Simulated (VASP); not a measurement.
OSZICAR of a VASP run on MgS (space group Fm-3m) with a plane-wave cutoff of 180 eV:

File OSZICAR:
```
       N       E                     dE             d eps       ncg     rms          rms(c)
DAV:   1     0.653822073535E+01    0.65382E+01   -0.22465E+03   944   0.341E+02
DAV:   2    -0.856809745716E+01   -0.15106E+02   -0.14277E+02  1256   0.742E+01
DAV:   3    -0.882696483828E+01   -0.25887E+00   -0.25887E+00  1096   0.119E+01
DAV:   4    -0.882752710576E+01   -0.56227E-03   -0.56227E-03  1400   0.545E-01
DAV:   5    -0.882752730821E+01   -0.20245E-06   -0.20245E-06  1136   0.843E-03    0.975E+00
DAV:   6    -0.849878536225E+01    0.32874E+00   -0.78430E-01   944   0.427E+00    0.693E+00
DAV:   7    -0.845420650232E+01    0.44579E-01   -0.29443E-01  1160   0.274E+00    0.281E+00
DAV:   8    -0.845167526215E+01    0.25312E-02   -0.19955E-02   968   0.817E-01    0.424E-01
DAV:   9    -0.845166545997E+01    0.98022E-05   -0.34097E-04  1264   0.130E-01    0.178E-01
DAV:  10    -0.845171953764E+01   -0.54078E-04   -0.10194E-04  1112   0.792E-02    0.522E-02
DAV:  11    -0.845171851965E+01    0.10180E-05   -0.52483E-06  1288   0.146E-02    0.286E-03
DAV:  12    -0.845171852049E+01   -0.83992E-09   -0.17070E-07   544   0.316E-03
   1 F= -.84517185E+01 E0= -.84517185E+01  d E =-.678167E-23
```

**Question.** Which electronic solver shows in the log?

**Answer.** It is blocked Davidson (ALGO = Normal, or the opening steps of other solvers). The INCAR had ALGO = Normal.

**Question.** Can the final energy be trusted as converged?

**Answer.** Only in the electronic loop: self-consistency was reached, but the cutoff of 180 eV (300 eV in the base run) is too low for sulfur, so the energy isn't converged with the basis. The loop stopped with EDIFF = 1E-6, NELM = 100 (PBE GGA, plane waves, VASP's PBE PAW potentials (set 64)).

The structure comes from a computed database's MgS entry; how it stands against other phases isn't given here. The cell was not relaxed at this level. The run is one of a series of settings (ENCUT = 180 against the base run), some of them coarse on purpose.
